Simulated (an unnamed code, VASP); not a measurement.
# NbB2 (NbB2 strained to the junction's net): VASP beside the unnamed code

Aim: how closely do two programs agree when they are given the same cell, functional and k mesh? The structure shown is the end of the unnamed-code relaxation below.

Method: plane waves, with VASP 6.6.1 beside it; PBE, in the unnamed code.

**1. Set-up**

The structure is hexagonal, space group P6/mmm (No. 191). The conventional cell has a = 3.097 Å, b = 3.097 Å, c = 3.342 Å, α = 90.00°, β = 90.00°, γ = 120.00°. Nearest to Nb lie 12 B at 2.45 Å. Nearest to B lie 3 B at 1.79 Å and 6 Nb at 2.45 Å. Farther neighbours are not listed.

**2. The unnamed code: relaxation, PBE**

The unnamed code runs on its default PAW (the set named soft_2) files.

This run makes the geometry at which the two programs are then compared.

File input.yaml:

```yaml
crystal:
  lattice:
    - [3.097, 0.0, 0.0]
    - [-1.5485, 2.6820806755, 0.0]
    - [0.0, 0.0, 3.3297144695]
  atoms:
    - { symbol: Nb, position: [0.0, 0.0, 0.0] }
    - { symbol: B, position: [0.3333333333, 0.6666666667, 0.5] }
    - { symbol: B, position: [0.6666666667, 0.3333333333, 0.5] }
kpoints:
  mp_grid: { grid: [12, 12, 9] }
scf:
  occupations: { method: fermi_dirac, width: 0.1 }
  max_iter: 150
hamiltonian:
  xc: pbe
relax:
  f_tol: 0.01
  max_steps: 40
  cell: { fix: [a, b, angles] }
```

On the command line:

```bash
> dft run input.yaml --threads 4 --pin off --max-ram 10240MiB --backend cpu --events-out ev --progress --plain --runs-dir out
```

Numbers of over 12 decimals in the logs are rounded to 6 here.

Output:

```text
Engine: dft, aarch64-unknown-linux-gnu
Pseudopotentials: kind: paw
Pseudopotential: Nb, paw, valence charge 13, recommended cutoff 420 eV (normal), Nb.paw
Pseudopotential: B, paw, valence charge 3, recommended cutoff 420 eV (normal), B.paw
Functional definition: PBE
  parameter kappa = 0.804
  parameter beta = 0.066725
  exchange = pbe_x(kappa = kappa, mu = beta*pi^2/3)
  correlation = pbe_c(beta = beta)
Crystal: 3 atoms, lattice volume = 27.658 Å³
Basis set: ecut = 420 eV, 551 PW (Γ), exchange–correlation on 48×48×48 points (8 copies of the dense FFT grid, shifted against one another)
Bands: 14, of which v1, the nominal top of the filled ones, is band 10 counted from 1 (9 counted from 0)
Symmetry: 24 space group operations
Space group: P6/mmm (ITA 191), of the structure as read, at distance tolerance 3.0e-5 Å
k-points: 95 of 1296
Non-local potential: Nb, projectors of the file, l = 0: 3, l = 1: 2, l = 2: 2, l = 3: 1
Non-local potential: B, projectors of the file, l = 0: 2, l = 1: 2, l = 2: 1
PAW form: soft (Blöchl's): semilocal exchange-correlation on the pseudo side does not see the compensation charge
PAW one-centre angular grid: Nb, 590 points (default); XC on 64 Gauss nodes
PAW one-centre angular grid: B, 110 points (default); XC on 64 Gauss nodes
Initial density: superposition of atomic densities (neutral atoms: chi_scale 0, normalization atom), corrected by the library's trained network
Initial wavefunctions: pseudopotential atomic-orbital guess
Functional: x = pbe(κ = 0.804, μ = 0.219515), c = pbe(β = 0.066725)
SCF iter   1: F=—  HF=-4866.323134 eV  |F-HF|=—  |Δ(HF+E_count)|=         —  Δρ=1.35e-3  dr2=2.68e-4  ethr=1.77e-3  ⟨swp⟩=5.1  Hψ=7097  notcnv=0
preconditioner: auto → none  [metal: Δε(μ)=0.013 eV  Ē_g=9.338 eV  σ=0.100 eV  W_gap=0.03  n_scr=8 (ndim 8)  ℏωp=23.4 eV  f_vac=0.000  D(μ)=1.05/eV (n_scr^D=8)  sad-step TF]
SCF iter   2: F=—  HF=-4866.322919 eV  |F-HF|=—  |Δ(HF+E_count)|=   2.15e-4  Δρ=7.75e-4  dr2=1.15e-4  ethr=1.41e-6  ⟨swp⟩=2.0  Hψ=2453  notcnv=0
SCF iter   3: F=—  HF=-4866.322927 eV  |F-HF|=—  |Δ(HF+E_count)|=   7.77e-6  Δρ=2.57e-4  dr2=1.16e-5  ethr=6.03e-7  ⟨swp⟩=2.0  Hψ=2148  notcnv=0
SCF iter   4: F=—  HF=-4866.322923 eV  |F-HF|=—  |Δ(HF+E_count)|=   3.21e-6  Δρ=8.01e-5  dr2=8.37e-7  ethr=6.10e-8  ⟨swp⟩=2.1  Hψ=2133  notcnv=0
iter 5 did not close the SCF: its close was put off for the readings that it lacked (scf_convergence_deferred on its scf_iter line)
SCF iter   5: F=-4866.322923 eV  HF=-4866.322923 eV  |F-HF|=4.16e-8  |Δ(HF+E_count)|=   3.04e-7  Δρ=1.72e-5  dr2=5.52e-8  ethr=4.40e-9  ⟨swp⟩=2.0  Hψ=2239  notcnv=0
SCF iter   6: F=-4866.322923 eV  HF=-4866.322923 eV  |F-HF|=1.68e-9  |Δ(HF+E_count)|=   2.40e-8  Δρ=4.29e-6  dr2=2.45e-9  ethr=2.91e-10  ⟨swp⟩=1.9  Hψ=4589  notcnv=0
SCF 1 converged in 6 iterations: F = -4866.322923 eV  dr2 = 2.45e-9
  greatest PAW one-centre occupation: 0.998 electrons in one spin orbital (limit 2), on the Nb atom at site 0 (counted from 0), in its partial waves of l = 0
relax step   1: F+E_penalty+E_count = -4866.32292314 eV  Δ(F+E_penalty+E_count) = +0.000e0 eV  max|allowed force component| = 3.824e-16 eV/Å  Δτ_max = 0.0000 Å  P = +2.164 GPa  Ω = 27.658 Å³  fix = [a, b, alpha, beta, gamma]  reactions: a +2.456, b +2.456 GPa  (6 SCF iters, dr2 threshold 1.00e-7 eV, accepted)
[...]
relax step   2: F+E_penalty+E_count = -4866.32320431 eV  Δ(F+E_penalty+E_count) = -2.812e-4 eV  max|allowed force component| = 2.498e-16 eV/Å  Δτ_max = 0.0000 Å  P = +0.900 GPa  Ω = 27.786 Å³  energy of the carried Pulay correction = -1.598e-4 eV  fix = [a, b, alpha, beta, gamma]  reactions: a +1.583, b +1.583 GPa  (6 SCF iters, dr2 threshold 3.00e-7 eV, accepted)
[...]
relax step   3: F+E_penalty+E_count = -4866.32328305 eV  Δ(F+E_penalty+E_count) = -7.874e-5 eV  max|allowed force component| = 3.793e-16 eV/Å  Δτ_max = 0.0000 Å  P = +1.184 GPa  Ω = 27.757 Å³  energy of the carried Pulay correction = -1.236e-4 eV  fix = [a, b, alpha, beta, gamma]  reactions: a +1.779, b +1.779 GPa  (6 SCF iters, dr2 threshold 3.00e-7 eV, accepted)
[...]
relax step   4: F+E_penalty+E_count = -4866.32341099 eV  Δ(F+E_penalty+E_count) = -1.279e-4 eV  max|allowed force component| = 3.793e-16 eV/Å  Δτ_max = 0.0000 Å  P = +1.190 GPa  Ω = 27.757 Å³  fix = [a, b, alpha, beta, gamma]  reactions: a +1.782, b +1.782 GPa  stress off target by 5.87e-3 GPa on what of the cell is left free  SCF on the basis re-selected at this cell (its energy is not comparable with the rows above)  (8 SCF iters)
basis re-selected at this cell: Δ(F+E_penalty+E_count) = -1.279e-4 eV, ΔP = +0.006 GPa vs the last step (what re-selecting the basis moved, of the pressure what is left beyond the Pulay correction that the steps carried, after the strain that the cell walked since its last selection, with what the two solves' SCF thresholds leave and, on support functions, any second-order correction that the steps lacked; it is no m [...]
SCF converged after 8 iterations
Free energy (F): -4866.323411 eV
Harris-Foulkes:  -4866.323411 eV  (|F-HF|=9.09e-13)
Internal energy: -4866.289981 eV  (E = F + TS)
E sigma→0 (E₀):  -4866.306696 eV
Entropy (-TS):   -0.033430 eV (-11.143 meV/atom)
Fermi energy:    18.394717 eV
--- Per-component energies (eV) ---
  E_band       = -20.246540
  E_kinetic    = 497.385956
  E_local      = -709.642842  (includes V_loc(G=0)·N_el)
  E_nonlocal   = 140.556277
  E_hartree    = 228.454710
  E_xc         = -242.609430
  E_vxc        = -293.072202  (∫ρ·V_xc dr)
  E_paw        = -3230.315753  (= ΣΔE_a)
  E_vpaw       = -112.383152  (= ΣTr[D̂ρ^β])
  E_aug_tail   = 0.000003  (compensation charges beyond the density's cutoff)
  E_ewald      = -1550.118902
  E_smearing   = -0.033430  (= −TS)
  E_closure    = 0.000000  (closes the sum)
  Σ components = -4866.323411   (vs F -4866.323411, Δ=0.00e0)
--- Forces (eV/Å), atoms counted from 1 ---
  atom   1  Nb     0.00000000    -0.00000000     0.00000000
  atom   2  B      0.00000000    -0.00000000     0.00000000
  atom   3  B      0.00000000     0.00000000    -0.00000000
  max |Σ_I F_I| component: 1.11e-16 eV/Å
--- Stress (GPa, compression-positive) ---
        1.782196       0.000000      -0.000000
       -0.000000       1.782196      -0.000000
       -0.000000      -0.000000       0.005873
  P = ⅓ Tr σ = 1.1901 GPa (11.901 kbar)
--- Relaxed structure (3 steps of the walk, 3 accepted, 1 SCFs on fresh bases) ---
  F+E_penalty+E_count = -4866.32341099 eV   max|allowed force component| = 3.793e-16 eV/Å   (the final SCF, on the basis selected at the relaxed cell)
  cell:  # Å, volume = 27.7567 Å³
    - [3.097000, 0, 0]
    - [-1.548500, 2.682081, 0]
    - [0, 0, 3.341604]
  atoms:
    - { symbol: Nb, position: [0, 0, 0] }
    - { symbol: B, position: [0.333333, 0.666667, 0.5] }
    - { symbol: B, position: [0.666667, 0.333333, 0.5] }
```

It took 2.1 s on 4 threads of Arm Neoverse V2, shared host; peak memory 0.34 GiB.

**3. VASP: single point, PBE**

The same cell, functional, mesh and smearing now go to VASP, with its own data sets.

Lines of VASP's logs that name or quote its potential files are left out.

File INCAR:

```
SYSTEM = NbB2
ALGO = Normal
EDIFF = 1E-6
ENCUT = 520
GGA = PE
ISIF = 2
ISMEAR = -1
LASPH = .True.
LCHARG = .False.
LREAL = .False.
LWAVE = .False.
NBANDS = 16
NELM = 80
PREC = Accurate
SIGMA = 0.1
```

File POSCAR:

```
NbB2
1.0
    3.0970000000      0.0000000000      0.0000000000
   -1.5485000000      2.6820806755      0.0000000000
    0.0000000000      0.0000000000      3.3416036503
Nb B
1 2
Direct
    0.0000000000      0.0000000000      0.0000000000
    0.3333333333      0.6666666667      0.5000000000
    0.6666666667      0.3333333333      0.5000000000
```

File KPOINTS:

```
k-points
0
Gamma
  12 12 9
  0 0 0
```

The projector-augmented-wave data sets are Nb_sv and B (PBE family, release 64).

On the command line:

```bash
> mpirun -np 1 vasp_std > vasp.out
```

Output:

```text
[banner, memory and clock lines left out]
POSCAR found type information on POSCAR NbB
 POSCAR found :  2 types and       3 ions
 LDA part: xc-table for (Slater+PW92), standard interpolation
 POSCAR, INCAR and KPOINTS ok, starting setup
 FFT: planning ... GRIDC
 FFT: planning ... GRID_SOFT
 FFT: planning ... GRID
 WAVECAR not read
 entering main loop
N       E                     dE             d eps       ncg     rms          rms(c)
DAV:   1     0.138050167553E+03    0.13805E+03   -0.99584E+03  3040   0.117E+03
DAV:   2    -0.229085448807E+02   -0.16096E+03   -0.15591E+03  3728   0.396E+02
DAV:   3    -0.290056409833E+02   -0.60971E+01   -0.60029E+01  4856   0.658E+01
DAV:   4    -0.292315342869E+02   -0.22589E+00   -0.22563E+00  3992   0.113E+01
DAV:   5    -0.292391098869E+02   -0.75756E-02   -0.75740E-02  4984   0.166E+00    0.117E+01
DAV:   6    -0.258176094095E+02    0.34215E+01   -0.13203E+01  4824   0.266E+01    0.279E+00
DAV:   7    -0.258441608180E+02   -0.26551E-01   -0.51213E-01  3688   0.610E+00    0.193E+00
DAV:   8    -0.258445352011E+02   -0.37438E-03   -0.55324E-02  5280   0.201E+00    0.283E-01
DAV:   9    -0.258439631399E+02    0.57206E-03   -0.68094E-03  4552   0.730E-01    0.135E-01
DAV:  10    -0.258439040123E+02    0.59128E-04   -0.51448E-04  3936   0.219E-01    0.436E-02
DAV:  11    -0.258439092936E+02   -0.52813E-05   -0.42581E-05  4376   0.701E-02    0.170E-02
DAV:  12    -0.258439090956E+02    0.19801E-06   -0.58999E-06  3960   0.193E-02
   1 F= -.25843909E+02 E0= -.25827195E+02  d E =-.334276E-01
```

OUTCAR, selected parts (step 3):

```text
 ion  position               nearest neighbor table
   1  0.000  0.000  0.000-   2 2.45   3 2.45   2 2.45   3 2.45   2 2.45   2 2.45   3 2.45   3 2.45
                             3 2.45   3 2.45   2 2.45   2 2.45
   2  0.333  0.667  0.500-   3 1.79   3 1.79   3 1.79   1 2.45   1 2.45   1 2.45   1 2.45   1 2.45
                             1 2.45
   3  0.667  0.333  0.500-   2 1.79   2 1.79   2 1.79   1 2.45   1 2.45   1 2.45   1 2.45   1 2.45
                             1 2.45

----------------------------------------------------------------------------------------

  volume of cell :      27.7567

  direct lattice vectors                    reciprocal lattice vectors
     3.097000000  0.000000000  0.000000000     0.322893122  0.186422431  0.000000000
    -1.548500000  2.682080675  0.000000000     0.000000000  0.372844862  0.000000000
     0.000000000  0.000000000  3.341603650     0.000000000  0.000000000  0.299257514

 Following reciprocal coordinates:
            Coordinates               Weight
  0.000000  0.000000  0.000000      1.000000
  0.083333  0.000000  0.000000      6.000000
  0.166667  0.000000  0.000000      6.000000
  0.250000 -0.000000  0.000000      6.000000
  0.333333  0.000000  0.000000      6.000000
  0.416667  0.000000  0.000000      6.000000
  0.500000 -0.000000  0.000000      3.000000
  0.083333  0.083333  0.000000      6.000000
  0.166667  0.083333  0.000000     12.000000
  0.250000  0.083333  0.000000     12.000000
  0.333333  0.083333  0.000000     12.000000
  0.416667  0.083333  0.000000     12.000000
  0.166667  0.166667  0.000000      6.000000
  0.250000  0.166667  0.000000     12.000000
  0.333333  0.166667  0.000000     12.000000
  0.416667  0.166667  0.000000      6.000000
  0.250000  0.250000  0.000000      6.000000
  0.333333  0.250000  0.000000     12.000000
  0.333333  0.333333  0.000000      2.000000
  0.000000  0.000000  0.111111      2.000000
  0.083333  0.000000  0.111111     12.000000
[...]
10      11.8552      1.99606
     11      14.4595      0.00000
     12      15.3302      0.00000
     13      15.5106      0.00000
     14      18.9444      0.00000
     15      20.2237      0.00000
     16      20.9053      0.00000

 k-point    13 :       0.1667    0.1667    0.0000
  band No.  band energies     occupation
      1     -43.2513      2.00000
      2     -19.4663      2.00000
      3     -19.4047      2.00000
      4     -19.1749      2.00000
      5      -0.2219      2.00000
      6       5.6529      2.00000
      7       7.2988      2.00000
      8       7.8964      2.00000
      9       9.6422      2.00000
     10      12.2269      1.84971
     11      12.6499      0.30367
     12      14.8410      0.00000
     13      16.6176      0.00000
     14      18.1474      0.00000
     15      19.1807      0.00000
     16      20.4530      0.00000

 k-point    14 :       0.2500    0.1667    0.0000
  band No.  band energies     occupation
      1     -43.2318      2.00000
      2     -19.5907      2.00000
      3     -19.3765      2.00000
      4     -19.2469      2.00000
      5       0.5971      2.00000
      6       4.7872      2.00000
      7       6.5881      2.00000
      8       7.7032      2.00000
      9      10.1882      2.00000
     10      11.4033      1.99996
     11      12.4715      1.03225
     12      15.4968      0.00000
     13      17.1519      0.00000
     14      18.7901      0.00000
     15      19.3781      0.00000
     16      21.5459      0.00000

 k-point    15 :       0.3333    0.1667    0.0000
  band No.  band energies     occupation
      1     -43.2176      2.00000
      2     -19.6780      2.00000
      3     -19.3557      2.00000
      4     -19.3016      2.00000
      5       1.5616      2.00000
      6       3.7676      2.00000
      7       6.1323      2.00000
      8       7.6265      2.00000
      9      10.3136      2.00000
     10      10.7968      2.00000
     11      13.1184      0.00330
     12      15.4796      0.00000
     13      17.0579      0.00000
     14      19.7895      0.00000
     15      20.0928      0.00000
     16      21.4274      0.00000

 [... further k-points ...]

------------------------ aborting loop because EDIFF is reached ----------------------------------------

  FORCE on cell =-STRESS in cart. coord.  units (eV):
  Direction    XX          YY          ZZ          XY          YZ          ZX
  --------------------------------------------------------------------------------------
  augment    21.44351    21.44351    20.75982     0.00000    -0.00000     0.00000
  -------------------------------------------------------------------------------------
  Total        0.2581114      0.2581114     -0.0787755      0.0000000     -0.0000000     -0.0000000
  in kB       14.8987502     14.8987502     -4.5470949      0.0000000     -0.0000000     -0.0000000
  external PRESSURE =       8.4168019 kB  Pullay stress =       0.0000000 kB

 VOLUME and BASIS-vectors are now :
 -----------------------------------------------------------------------------
  energy-cutoff  :      520.00
  volume of cell :       27.76
      direct lattice vectors                 reciprocal lattice vectors
     3.097000000  0.000000000  0.000000000     0.322893122  0.186422431  0.000000000
    -1.548500000  2.682080675  0.000000000     0.000000000  0.372844862  0.000000000
     0.000000000  0.000000000  3.341603650     0.000000000  0.000000000  0.299257514

 POSITION                                       TOTAL-FORCE (eV/Angst)
 -----------------------------------------------------------------------------------
      0.00000      0.00000      0.00000         0.000000      0.000000     -0.000000
     -0.00000      1.78805      1.67080         0.000000      0.000000     -0.000000
      1.54850      0.89403      1.67080        -0.000000      0.000000      0.000000
 -----------------------------------------------------------------------------------
    total drift:                               -0.000000      0.000000     -0.000000

  FREE ENERGIE OF THE ION-ELECTRON SYSTEM (eV)
  ---------------------------------------------------
  free  energy   TOTEN  =       -25.8439090956 eV

  energy  without entropy=      -25.8104814691  energy(sigma->0) =      -25.82719528

[... 9 further parts left out ...]
```

The run ends at a pressure of 0.84 GPa.

**4. Differences**

Known differences besides the potentials themselves: the cutoff is 420 eV in the unnamed code and 520 eV in VASP; the unnamed code's pressure holds a Pulay correction, VASP's none. Total energies have different zeros and are not compared.

Both answers:

| quantity | unnamed code | VASP | difference |
| --- | --- | --- | --- |
| pressure (GPa) | 1.19 | 0.84 | +0.35 |

**5. Summary of results**

* difference in pressure (single point, PBE): 0.35 GPa

In words: The difference in pressure is 0.35 GPa (single point, PBE), within the 1 GPa picked in this series as the mark of a large difference. 1 further pair of this series is not shown here. How closely two codes agree says nothing of how well the functional describes the real material.

[Lines on the potential files, build, host, timing and source positions are cut from VASP's logs without a mark.]

[Logs are printed without paths, hosts, clocks, repeated set-up lines and the standing remarks that a program may print on its own settings, such as how far it seeks lower states.]

[Hosts, paths, dates, database ids (printed as entryN), source tags and the programs' standing remarks are cut or masked in the printed files.]

[VASP runs that did not converge can be left out without a line of their own.]
